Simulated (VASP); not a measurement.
OSZICAR of a VASP run on Zn32Se31:

File OSZICAR:
```
       N       E                     dE             d eps       ncg     rms          rms(c)
DAV:   1     0.677064649313E+04    0.67706E+04   -0.21908E+05  1376   0.181E+03
DAV:   2     0.130020668817E+04   -0.54704E+04   -0.53137E+04  1376   0.498E+02
DAV:   3    -0.362251792881E+02   -0.13364E+04   -0.12333E+04  1488   0.200E+02
DAV:   4    -0.191903651443E+03   -0.15568E+03   -0.15313E+03  1576   0.684E+01
DAV:   5    -0.196440342329E+03   -0.45367E+01   -0.45092E+01  1528   0.109E+01    0.273E+01
RMM:   6    -0.187447572593E+03    0.89928E+01   -0.26769E+01  1376   0.112E+01    0.208E+01
RMM:   7    -0.186587247164E+03    0.86033E+00   -0.10010E+01  1376   0.592E+00    0.651E+00
RMM:   8    -0.186742186891E+03   -0.15494E+00   -0.18258E+00  1390   0.220E+00    0.293E+00
RMM:   9    -0.186670007695E+03    0.72179E-01   -0.30287E-01  1378   0.131E+00    0.129E+00
RMM:  10    -0.186662568674E+03    0.74390E-02   -0.88919E-02  1376   0.485E-01    0.476E-01
RMM:  11    -0.186663845277E+03   -0.12766E-02   -0.17992E-02  1411   0.259E-01    0.221E-01
RMM:  12    -0.186664490739E+03   -0.64546E-03   -0.43669E-03  1377   0.123E-01    0.134E-01
RMM:  13    -0.186664642943E+03   -0.15220E-03   -0.98258E-04  1389   0.584E-02    0.493E-02
RMM:  14    -0.186664632860E+03    0.10083E-04   -0.17756E-04  1393   0.239E-02    0.361E-02
RMM:  15    -0.186664701797E+03   -0.68937E-04   -0.39512E-04  1381   0.292E-02    0.478E-02
RMM:  16    -0.186664685871E+03    0.15926E-04   -0.34427E-05   934   0.127E-02    0.217E-02
RMM:  17    -0.186664685630E+03    0.24019E-06   -0.80590E-06   812   0.401E-03
   1 F= -.18666469E+03 E0= -.18666469E+03  d E =-.186665E+03  mag=     1.0000
       N       E                     dE             d eps       ncg     rms          rms(c)
DAV:   1    -0.186667365347E+03   -0.26795E-02   -0.63303E-01  1464   0.139E+00    0.144E-01
RMM:   2    -0.186667900599E+03   -0.53525E-03   -0.64741E-03  1376   0.142E-01    0.459E-02
RMM:   3    -0.186667963329E+03   -0.62730E-04   -0.88087E-04  1387   0.547E-02    0.379E-02
RMM:   4    -0.186667963749E+03   -0.41939E-06   -0.14471E-04  1417   0.249E-02    0.287E-02
RMM:   5    -0.186667960753E+03    0.29951E-05   -0.46056E-05  1028   0.129E-02
   2 F= -.18666796E+03 E0= -.18666796E+03  d E =-.327512E-02  mag=     1.0000
       N       E                     dE             d eps       ncg     rms          rms(c)
DAV:   1    -0.186668563796E+03   -0.60005E-03   -0.16305E+00  1448   0.224E+00    0.234E-01
RMM:   2    -0.186669869758E+03   -0.13060E-02   -0.16056E-02  1376   0.228E-01    0.756E-02
RMM:   3    -0.186670019390E+03   -0.14963E-03   -0.21362E-03  1380   0.866E-02    0.611E-02
RMM:   4    -0.186670019495E+03   -0.10538E-06   -0.34142E-04  1410   0.392E-02    0.458E-02
RMM:   5    -0.186670011946E+03    0.75490E-05   -0.11155E-04  1363   0.201E-02    0.126E-02
RMM:   6    -0.186670014594E+03   -0.26474E-05   -0.26396E-05   906   0.827E-03
   3 F= -.18667001E+03 E0= -.18667001E+03  d E =-.532896E-02  mag=     1.0000
       N       E                     dE             d eps       ncg     rms          rms(c)
DAV:   1    -0.186671450594E+03   -0.14386E-02   -0.91516E-01  1464   0.168E+00    0.165E-01
RMM:   2    -0.186672236372E+03   -0.78578E-03   -0.85704E-03  1376   0.165E-01    0.525E-02
RMM:   3    -0.186672337959E+03   -0.10159E-03   -0.10960E-03  1376   0.623E-02    0.460E-02
RMM:   4    -0.186672342783E+03   -0.48236E-05   -0.15736E-04  1389   0.277E-02    0.345E-02
RMM:   5    -0.186672340540E+03    0.22429E-05   -0.49556E-05  1058   0.140E-02
   4 F= -.18667234E+03 E0= -.18667234E+03  d E =-.232595E-02  mag=     1.0000
       N       E                     dE             d eps       ncg     rms          rms(c)
DAV:   1    -0.186672091561E+03    0.25122E-03   -0.13448E+00  1440   0.203E+00    0.201E-01
RMM:   2    -0.186673231225E+03   -0.11397E-02   -0.12539E-02  1376   0.199E-01    0.647E-02
RMM:   3    -0.186673385647E+03   -0.15442E-03   -0.16264E-03  1376   0.754E-02    0.554E-02
RMM:   4    -0.186673393659E+03   -0.80119E-05   -0.22953E-04  1400   0.332E-02    0.396E-02
RMM:   5    -0.186673391553E+03    0.21056E-05   -0.66572E-05  1172   0.168E-02
   5 F= -.18667339E+03 E0= -.18667339E+03  d E =-.337696E-02  mag=     1.0000
```

### Question
Which electronic solver shows in the log?

### Answer
It is blocked Davidson (ALGO = Normal, or the opening steps of other solvers) and then RMM-DIIS (ALGO = Fast or VeryFast). The INCAR had ALGO = Fast.

### Question
How was spin treated?

### Answer
Collinear spin (ISPIN = 2): the summary line carries one mag value, 1.00 μB in the cell.

### Question
Can the final energy be trusted as converged?

### Answer
Self-consistency was reached. It stopped with EDIFF = 1E-5, NELM = 100, NSW = 120 and EDIFFG = -0.03 after 5 ionic steps (PBE GGA, plane waves, VASP's PBE PAW potentials (set 64)). The cell is charged, with a uniform compensating background. The supercell is sampled at Γ alone, which is coarse: total energies, pressure and levels can be off, energies of defects by several tenths of an eV.

The cell is a supercell with a defect, built from ZnSe (zinc blende): vac_Se, charge +1. The total moment is imposed (NUPDOWN), so this need not be the lowest spin state. The unpaired electron is spread almost evenly over all atoms (site moments of about 0.01 μB) and not held at the vacancy, so the energy isn't that of a localised +1 state.
